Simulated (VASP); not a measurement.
# Sr2CaAs2 (P-3m1) in VASP: a series of runs

The runs below take Sr2CaAs2 through single point, with LDA, r2SCAN.

Program: VASP 6.6.1. These are calculated values, not measurements. Logs are shortened: lines on timing, memory, paths and dates and some standing lists are left out, and cuts for length are marked.

**1. The cell of the first run**

The structure is trigonal, space group P-3m1 (No. 164). The conventional cell has a = 5.159 Å, b = 5.159 Å, c = 6.737 Å, α = 90.00°, β = 90.00°, γ = 120.00°. Ca (site symmetry -3m) has 6 As at 3.29 Å and 6 Sr at 3.63 Å within 4.3 Å. Sr (site symmetry 3m) has 5 As at 3.05 to 3.49 Å and 3 Ca at 3.63 Å and 3 Sr at 3.94 Å within 4.0 Å. As (site symmetry 3m) has 5 Sr at 3.05 to 3.49 Å and 3 Ca at 3.29 Å within 4.0 Å.

**2. Single point, LDA**

Input file INCAR:

```
ALGO     = Normal         # electronic algorithm
EDIFF    = 1E-6           # SCF threshold, eV
ENCUT    = 520            # plane-wave cutoff, eV
GGA      = CA             # functional
ISIF     = 2              # what is computed and relaxed
ISMEAR   = 0              # smearing method
LASPH    = T              # aspherical terms in the spheres
LCHARG   = F              # write CHGCAR
LREAL    = F              # projectors in reciprocal space
LWAVE    = F              # write WAVECAR
NBANDS   = 28             # bands
NELM     = 100            # most SCF steps
PREC     = Accurate       # precision mode
SIGMA    = 0.01           # smearing width, eV
```

Input file KPOINTS:

```
k-points
0
Gamma
  6 6 4
```

Input file POSCAR:

```
Sr2CaAs2
1.0
    5.1594317423      0.0000000000      0.0000000000
   -2.5797158711      4.4681989579      0.0000000000
    0.0000000000      0.0000000000      6.7373529640
Ca Sr As
1 2 2
Direct
    0.0000000000      0.0000000000      0.0000000000
    0.6666666667      0.3333333333      0.3089344403
    0.3333333333      0.6666666667      0.6910655597
    0.3333333333      0.6666666667      0.2085297243
    0.6666666667      0.3333333333      0.7914702757
```

Potentials or basis: VASP PAW LDA potentials, release 64 (Ca_sv, Sr_sv, As).

Command:

```
> cat potpaw_LDA.64/Ca_sv/POTCAR potpaw_LDA.64/Sr_sv/POTCAR potpaw_LDA.64/As/POTCAR > POTCAR
> mpirun -np 1 vasp_std > vasp.out
```

OUTCAR:

```text
EDIFF = 1E-6
   ENCUT = 520
   GGA = CA
   ISIF = 2
   ISMEAR = 0
   LASPH = T
   LREAL = F
   NELM = 100
   PREC = Accurate

 ion  position               nearest neighbor table
   1  0.000  0.000  0.000-   2 3.63   3 3.63   3 3.63   2 3.63   2 3.63   3 3.63
   2  0.667  0.333  0.309-   4 3.05   4 3.05   4 3.05   5 3.25   5 3.49   1 3.63   1 3.63   1 3.63
                             3 3.94   3 3.94   3 3.94   3 5.12   3 5.12   3 5.12
   3  0.333  0.667  0.691-   5 3.05   5 3.05   5 3.05   4 3.25   4 3.49   1 3.63   1 3.63   1 3.63
                             2 3.94   2 3.94   2 3.94   2 5.12   2 5.12   2 5.12
   4  0.333  0.667  0.209-   2 3.05   2 3.05   2 3.05   3 3.25   3 3.49
   5  0.667  0.333  0.791-   3 3.05   3 3.05   3 3.05   2 3.25   2 3.49

  LATTYP: Found a hexagonal cell.
 ALAT       =     5.1594317423
 C/A-ratio  =     1.3058323669

  Lattice vectors:

 A1 = (   5.1594317423,   0.0000000000,   0.0000000000)
 A2 = (  -2.5797158711,   4.4681989579,   0.0000000000)
 A3 = (   0.0000000000,   0.0000000000,   6.7373529640)

Analysis of symmetry for initial positions (statically):
=====================================================================
 Subroutine PRICEL returns:
 Original cell was already a primitive cell.

 Routine SETGRP: Setting up the symmetry group for a
 hexagonal supercell.

 Subroutine GETGRP returns: Found 12 space group operations
 (whereof 12 operations were pure point group operations)
 out of a pool of 24 trial point group operations.

The static configuration has the point symmetry D_3d.

Analysis of symmetry for dynamics (positions and initial velocities):
=====================================================================
 Subroutine PRICEL returns:
 Original cell was already a primitive cell.

 Routine SETGRP: Setting up the symmetry group for a
 hexagonal supercell.

 Subroutine GETGRP returns: Found 12 space group operations
 (whereof 12 operations were pure point group operations)
 out of a pool of 24 trial point group operations.

The dynamic configuration has the point symmetry D_3d.

 Subroutine INISYM returns: Found 12 space group operations
 (whereof 12 operations are pure point group operations),
 and found     1 'primitive' translations

----------------------------------------------------------------------------------------

                                     Primitive cell

  volume of cell :     155.3187

  direct lattice vectors                    reciprocal lattice vectors
     5.159431742  0.000000000  0.000000000     0.193819794  0.111901911  0.000000000
    -2.579715871  4.468198958  0.000000000     0.000000000  0.223803821  0.000000000
     0.000000000  0.000000000  6.737352964     0.000000000  0.000000000  0.148426245

  length of vectors
     5.159431742  5.159431742  6.737352964     0.223803821  0.223803821  0.148426245

  position of ions in fractional coordinates (direct lattice)
     0.000000000  0.000000000  0.000000000
     0.666666667  0.333333333  0.308934440
     0.333333333  0.666666667  0.691065560
     0.333333333  0.666666667  0.208529724
     0.666666667  0.333333333  0.791470276

  ion indices of the primitive-cell ions
   primitive index   ion index
                 1           1
                 2           2
                 3           3
                 4           4
                 5           5

----------------------------------------------------------------------------------------

 KPOINTS: k-points

Automatic generation of k-mesh.
 Grid dimensions read from file:
 generate k-points for:    6    6    4

 Generating k-lattice:

  Cartesian coordinates                     Fractional coordinates (reciprocal lattice)
     0.032303299  0.018650318  0.000000000     0.166666667 -0.000000000  0.000000000
     0.000000000  0.037300637  0.000000000     0.000000000  0.166666667  0.000000000
     0.000000000  0.000000000  0.037106561     0.000000000  0.000000000  0.250000000

  Length of vectors
     0.037300637  0.037300637  0.037106561

  Shift w.r.t. Gamma in fractional coordinates (k-lattice)
     0.000000000  0.000000000  0.000000000

 Subroutine IBZKPT returns following result:
 ===========================================

 Found     24 irreducible k-points:

 Following reciprocal coordinates:
            Coordinates               Weight
  0.000000  0.000000  0.000000      1.000000
  0.166667  0.000000  0.000000      6.000000
  0.333333 -0.000000  0.000000      6.000000
  0.500000 -0.000000  0.000000      3.000000
  0.166667  0.166667  0.000000      6.000000
  0.333333  0.166667  0.000000     12.000000
[... 16 lines left out ...]
  0.333333  0.166667  0.500000     12.000000
  0.333333  0.333333  0.500000      2.000000
   k-points           NKPTS =     24   k-points in BZ     NKDIM =     24   number of bands    NBANDS=     28
   number of dos      NEDOS =    301   number of ions     NIONS =      5
   total plane-waves  NPLWV =  80000
   dimension x,y,z NGX =    40 NGY =   40 NGZ =   50
   dimension x,y,z NGXF=    80 NGYF=   80 NGZF=  100
   ions per type =               1   2   2
   NGX,Y,Z   is equivalent  to a cutoff of  12.89, 12.89, 12.34 a.u.
   NGXF,Y,Z  is equivalent  to a cutoff of  25.78, 25.78, 24.68 a.u.
 SYSTEM =  unknown system
   PREC   = accura    normal or accurate (medium, high low for compatibility)
   ISTART =      0    job   : 0-new  1-cont  2-samecut
   ICHARG =      2    charge: 1-file 2-atom 10-const
   ISPIN  =      1    spin polarized calculation?
   LNONCOLLINEAR =      F non collinear calculations
   LSORBIT =      F    spin-orbit coupling
   LASPH  =      T    aspherical Exc in radial PAW
   ENCUT  =  520.0 eV  38.22 Ry    6.18 a.u.   9.59  9.59 12.53*2*pi/ulx,y,z
   NELM   =    100;   NELMIN=  2; NELMDL= -5     # of ELM steps
   EDIFF  = 0.1E-05   stopping-criterion for ELM
   LREAL  =      F    real-space projection
   EDIFFG = 0.1E-04   stopping-criterion for IOM
   NSW    =      0    number of steps for IOM
   IBRION =     -1    ionic relax: 0-MD 1-quasi-New 2-CG
   NFREE  =      0    steps in history (QN), initial steepest desc. (CG)
   ISIF   =      2    stress and relaxation
   ISYM   =      2    0-nonsym 1-usesym 2-fastsym
   POTIM  = 0.5000    time-step for ionic-motion
   TEBEG  =    0.0;   TEEND  =   0.0 temperature during run
   PSTRESS=    0.0 pullay stress
   NELECT =      40.0000    total number of electrons
   NUPDOWN=      -1.0000    fix difference up-down
   EMIN   =  10.00;   EMAX   =-10.00  energy-range for DOS
   EFERMI =   0.00;   METHOD = LEGACY
   ISMEAR =     0;   SIGMA  =   0.01  broadening in eV -4-tet -1-fermi 0-gaus
   EFERMI_NEDOS =   21; number of points for ismear=-14 and -15
   IALGO  =     38    algorithm
   IMIX   =      4    mixing-type and parameters
     AMIX     =   0.40;   BMIX     =  1.00
     AMIX_MAG =   1.60;   BMIX_MAG =  1.00
  volume/ion in A,a.u.               =      31.06       209.63
  Fermi-wavevector in a.u.,A,eV,Ry     =   1.041566  1.968275 14.760422  1.084860
  Thomas-Fermi vector in A             =   2.176193
   LORBIT       =      0    0 simple, 1 ext, 2 COOP (PROOUT), +10 PAW based schemes
   GGA     = CA    functional components
   LHFCALC =     F    Hartree Fock is set to
   AEXX    =    0.0000 exact exchange contribution
   IVDW    =     0    specifies the selected vdW correction
   LEPSILON=     F    determine dielectric tensor
   LRPA    =     F    only Hartree local field effects (RPA)
 non-spin polarized calculation
 Gauss-broadening in eV      SIGMA  =   0.01
  energy-cutoff  :      520.00
  volume of cell :      155.32
 maximum number of plane-waves:      4213
 NGX is ok and might be reduce to    40
   NGX = 19   NGY = 19   NGZ = 25

 number of electron      39.9999999 magnetization

 Free energy of the ion-electron system (eV)
  ---------------------------------------------------
  ext. energy  EPLUGINS =         0.00000000
  ---------------------------------------------------
  free energy    TOTEN  =       -22.38384584 eV

  energy without entropy =      -22.38384584  energy(sigma->0) =      -22.38384584

 E-fermi :   2.7026     XC(G=0):  -8.9609

 val. band max:        2.5875135411   @ k =   0.0000   0.0000   0.0000
 cond. band min:       3.1283779990   @ k =   0.3333   0.3333   0.0000
 fundamental gap:      0.5408644579
 Fermi energy:         2.7026146314

 k-point     1 :       0.0000    0.0000    0.0000
  band No.  band energies     occupation
      1     -38.4429      2.00000
      2     -32.4016      2.00000
      3     -32.3779      2.00000
      4     -19.8017      2.00000
      5     -19.7149      2.00000
      6     -19.7149      2.00000
[... 20 lines left out ...]
     27       6.1337      0.00000
     28       6.4128      0.00000

 k-point     2 :       0.1667    0.0000    0.0000
  band No.  band energies     occupation
      1     -38.4428      2.00000
      2     -32.4000      2.00000
      3     -32.3790      2.00000
      4     -19.8017      2.00000
      5     -19.7170      2.00000
      6     -19.7154      2.00000
[... 20 lines left out ...]
     27       5.9296      0.00000
     28       6.4003      0.00000

 k-point     3 :       0.3333   -0.0000    0.0000
  band No.  band energies     occupation
      1     -38.4427      2.00000
      2     -32.3959      2.00000
      3     -32.3821      2.00000
      4     -19.8016      2.00000
      5     -19.7213      2.00000
      6     -19.7166      2.00000
[... 20 lines left out ...]
     27       6.1243      0.00000
     28       6.1896      0.00000

 k-point     4 :       0.5000   -0.0000    0.0000
  band No.  band energies     occupation
      1     -38.4426      2.00000
      2     -32.3927      2.00000
      3     -32.3847      2.00000
      4     -19.8016      2.00000
      5     -19.7234      2.00000
      6     -19.7172      2.00000
[... 20 lines left out ...]
     27       6.1351      0.00000
     28       6.2408      0.00000

 k-point     5 :       0.1667    0.1667    0.0000
  band No.  band energies     occupation
      1     -38.4427      2.00000
      2     -32.3971      2.00000
      3     -32.3812      2.00000
      4     -19.8016      2.00000
      5     -19.7198      2.00000
      6     -19.7167      2.00000
[... 20 lines left out ...]
     27       6.1518      0.00000
     28       6.2205      0.00000

 k-point     6 :       0.3333    0.1667    0.0000
  band No.  band energies     occupation
      1     -38.4426      2.00000
      2     -32.3927      2.00000
      3     -32.3847      2.00000
      4     -19.8016      2.00000
      5     -19.7224      2.00000
      6     -19.7183      2.00000
[... 463 lines left out ...]
      5     -19.7236      2.00000
      6     -19.7172      2.00000
[... 20 lines left out ...]
     27       5.9323      0.00000
     28       6.0916      0.00000

 k-point    22 :       0.1667    0.1667    0.5000
  band No.  band energies     occupation
      1     -38.4427      2.00000
      2     -32.3966      2.00000
      3     -32.3816      2.00000
      4     -19.8017      2.00000
      5     -19.7199      2.00000
      6     -19.7167      2.00000
[... 20 lines left out ...]
     27       5.8448      0.00000
     28       6.2871      0.00000

 k-point    23 :       0.3333    0.1667    0.5000
  band No.  band energies     occupation
      1     -38.4426      2.00000
      2     -32.3924      2.00000
      3     -32.3850      2.00000
      4     -19.8016      2.00000
      5     -19.7225      2.00000
      6     -19.7183      2.00000
[... 20 lines left out ...]
     27       5.9279      0.00000
     28       6.1903      0.00000

 k-point    24 :       0.3333    0.3333    0.5000
  band No.  band energies     occupation
      1     -38.4426      2.00000
      2     -32.3886      2.00000
      3     -32.3886      2.00000
      4     -19.8016      2.00000
      5     -19.7211      2.00000
      6     -19.7211      2.00000
[... 20 lines left out ...]
     27       6.1325      0.00000
     28       6.1325      0.00000

------------------------ aborting loop because EDIFF is reached ----------------------------------------

  FORCE on cell =-STRESS in cart. coord.  units (eV):
  Direction    XX          YY          ZZ          XY          YZ          ZX
  --------------------------------------------------------------------------------------
  -------------------------------------------------------------------------------------
  Total       -2.5406488     -2.5406488     -2.3955826     -0.0000000      0.0000000      0.0000000
  in kB      -26.2078589    -26.2078589    -24.7114404     -0.0000000      0.0000000      0.0000000
  external PRESSURE =     -25.7090527 kB  Pullay stress =       0.0000000 kB

 VOLUME and BASIS-vectors are now :
 -----------------------------------------------------------------------------
  energy-cutoff  :      520.00
  volume of cell :      155.32
      direct lattice vectors                 reciprocal lattice vectors
     5.159431742  0.000000000  0.000000000     0.193819794  0.111901911  0.000000000
    -2.579715871  4.468198958  0.000000000     0.000000000  0.223803821  0.000000000
     0.000000000  0.000000000  6.737352964     0.000000000  0.000000000  0.148426245

 POSITION                                       TOTAL-FORCE (eV/Angst)
 -----------------------------------------------------------------------------------
      0.00000      0.00000      0.00000        -0.000000      0.000000      0.000000
      2.57972      1.48940      2.08140         0.000000     -0.000000     -0.051547
     -0.00000      2.97880      4.65595        -0.000000      0.000000      0.051547
     -0.00000      2.97880      1.40494        -0.000000      0.000000     -0.033170
      2.57972      1.48940      5.33241         0.000000     -0.000000      0.033170
 -----------------------------------------------------------------------------------
    total drift:                                0.000000     -0.000000      0.000000

  FREE ENERGIE OF THE ION-ELECTRON SYSTEM (eV)
  ---------------------------------------------------
  free  energy   TOTEN  =       -22.3838458423 eV

  energy  without entropy=      -22.3838458423  energy(sigma->0) =      -22.38384584
```

Wall time 56 s (1 thread of AMD EPYC 9R45 (Zen 5), shared host); peak memory 0.26 GiB.

Results:

```
Free energy            : -22.3838 eV
Pressure               : -2.6 GPa
Largest force          : 0.052 eV/Å
Band gap on the k mesh : 0.54 eV, indirect (least direct gap 0.56 eV)
```

Forces on the atoms (eV/Å):
```
Ca   0.000  0.000  0.000
Sr   0.000  0.000 -0.052
Sr   0.000  0.000  0.052
As   0.000  0.000 -0.033
As   0.000  0.000  0.033
```

Levels at points of the mesh, in eV from the valence-band top:
| k point | band 17 | band 18 | band 19 | band 20 | band 21 | band 22 | band 23 | band 24 |
| --- | --- | --- | --- | --- | --- | --- | --- | --- |
| (0.00, 0.00, 0.00) | -1.80 | -1.20 | -1.20 | 0.00 | 0.56 | 1.25 | 1.25 | 2.76 |
| (0.50, 0.00, 0.00) | -1.41 | -1.38 | -0.97 | -0.87 | 1.05 | 1.63 | 2.08 | 2.46 |
| (0.00, 0.00, 0.50) | -1.97 | -1.59 | -1.11 | -1.11 | 1.52 | 1.65 | 1.65 | 2.19 |
| (0.50, 0.00, 0.50) | -1.52 | -1.22 | -0.98 | -0.87 | 1.63 | 1.79 | 2.02 | 2.57 |

A k mesh can miss the band edges.

**3. Single point, LDA**

Input file INCAR:

```
  PREC = Accurate
  ENCUT = 520
  EDIFF = 1E-6
  ISMEAR = 0
  SIGMA = 0.01
  LREAL = F
  LASPH = T
  NELM = 100
  ALGO = Normal
  ISIF = 2
  LWAVE = F
  LCHARG = F
  NBANDS = 28
```

Input file KPOINTS:

```
Automatic mesh
0
Gamma
  6 4 6
```

Input file POSCAR:

```
Sr2CaAs2
1.0
    5.1594317420      0.0000000000      0.0000000000
    0.0000000000      6.7373529640      0.0000000000
    2.5797158710      0.0000000000      4.4681989580
Ca Sr As
1 2 2
Direct
    0.0000000000      0.0000000000      0.0000000000
    0.6666666667      0.3089344403      0.6666666667
    0.3333333333      0.6910655597      0.3333333333
    0.3333333333      0.2085297243      0.3333333333
    0.6666666667      0.7914702757      0.6666666667
```

Potentials or basis: VASP PAW LDA potentials, release 64 (Ca_sv, Sr_sv, As).

Command:

```
> cat potpaw_LDA.64/Ca_sv/POTCAR potpaw_LDA.64/Sr_sv/POTCAR potpaw_LDA.64/As/POTCAR > POTCAR
> mpirun -np 1 vasp_std > vasp.out
```

It took 58 s on 1 thread of AMD EPYC 9R45 (Zen 5), shared host; peak memory 0.26 GiB.

The run converged. Its results:

```yaml
Free_energy: -22.3838 eV
Pressure: -2.6 GPa
Largest_force: 0.052 eV/Å
Band_gap_on_the_k_mesh: 0.54 eV, indirect (least direct gap 0.56 eV)
```

Forces in eV/Å, atoms in the order of the input:
```
Ca   0.000  0.000  0.000
Sr   0.000 -0.052  0.000
Sr   0.000  0.052  0.000
As   0.000 -0.033  0.000
As   0.000  0.033  0.000
```

Stress tensor (GPa, compression positive):
```
-2.62  0.00  0.00
 0.00 -2.47  0.00
 0.00  0.00 -2.62
```

Levels at points of the mesh, in eV from the valence-band top:
| k point | band 17 | band 18 | band 19 | band 20 | band 21 | band 22 | band 23 | band 24 |
| --- | --- | --- | --- | --- | --- | --- | --- | --- |
| (0.00, 0.00, 0.00) | -1.80 | -1.20 | -1.20 | 0.00 | 0.56 | 1.25 | 1.25 | 2.76 |
| (0.50, 0.00, 0.00) | -1.41 | -1.38 | -0.97 | -0.87 | 1.05 | 1.63 | 2.08 | 2.46 |
| (0.00, 0.50, 0.00) | -1.97 | -1.59 | -1.11 | -1.11 | 1.52 | 1.65 | 1.65 | 2.19 |
| (0.50, 0.50, 0.00) | -1.52 | -1.22 | -0.98 | -0.87 | 1.63 | 1.79 | 2.02 | 2.57 |

[end of part 1 of 2]
